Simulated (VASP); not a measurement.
Here is a VASP 6.6.1 calculation.

The input INCAR:

```
SYSTEM = TlB
PREC = Accurate
ENCUT = 600
EDIFF = 1E-6
ISMEAR = -1
SIGMA = 0.05
LREAL = .FALSE.
LASPH = .TRUE.
NELM = 60
ALGO = Normal
ISIF = 3
LWAVE = .FALSE.
LCHARG = .FALSE.
GGA = PE
IBRION = 2
NSW = 60
EDIFFG = -0.02
PSTRESS = 20
```

The input KPOINTS:

```
Automatic mesh
0
G
  8 8 8
  0 0 0
```

File POSCAR:

```
TlB
1.0
    0.0000000000      2.9122838200      2.9122838200
    2.9122838200      0.0000000000      2.9122838200
    2.9122838200      2.9122838200      0.0000000000
Tl B
1 1
Direct
    0.7500000000      0.7500000000      0.7500000000
    0.0000000000      0.0000000000      0.0000000000
```

Potentials or basis: VASP PAW PBE potentials, release 64 (Tl_d, B).

Command:

```bash
$ cat potpaw_PBE.64/Tl_d/POTCAR potpaw_PBE.64/B/POTCAR > POTCAR
$ mpirun -np 1 vasp_std > vasp.out
```

Question: Estimate the band gap on the k mesh.

Answer: None (metal or under the smearing width).

Question: Estimate the space group after relaxing (to 0.05 Å).

Answer: F-43m (No. 216).

Step by step:
```
step  energy change (eV)  largest force (eV/Å)  pressure (GPa)  volume (Å³)
   1              0.0000                0.0000           -6.41        49.40
   2             -0.1946                0.0000            0.70        40.70
   3             -0.1881                0.0000            1.86        39.88
```

Caveat: the cell is relaxed towards a set pressure, so the enthalpy falls and the energy may rise; the volume moved by over 15 % at a fixed basis, so the end points are rough. The run has no spin-orbit coupling, so splittings on Tl are missing.

The PBE cell relaxation behind this (2 atoms in its input) took 30 s of wall time on one MPI rank of Intel Xeon 6975P-C (Granite Rapids). The host was shared, so the time is rough.
